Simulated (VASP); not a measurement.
A 63-atom supercell of SiC (zinc blende) holds O on the C site with a neighbouring Si vacancy in charge state +1. It is relaxed twice with PBE, with the total moment held at 1 and at 3 μB. The energies are from single-point runs at these PBE geometries, without relaxation under the hybrid. Computed with HSE06 screened hybrid, VASP's PBE PAW potentials (set 64) (plane waves; VASP). Settings: PREC = Normal, LREAL = Auto, ISYM = 0, NELECT = 253.0, EDIFF = 1E-5, 400 eV cut-off, 1×1×1 Γ-centred mesh, Gaussian smearing of 0.050 eV, potentials Si C O.

The cell is charged, with a uniform compensating background. The supercell is sampled at Γ alone, which is coarse: total energies, pressure and levels can be off, energies of defects by several tenths of an eV.

Task: Which spin state lies lower, and by how much?

Result: The state with 1 μB lies lower, by 0.34 eV.

The cell is a supercell with a defect, built from SiC (zinc blende). The cell's shape and the atoms' positions come from PBE relaxations.
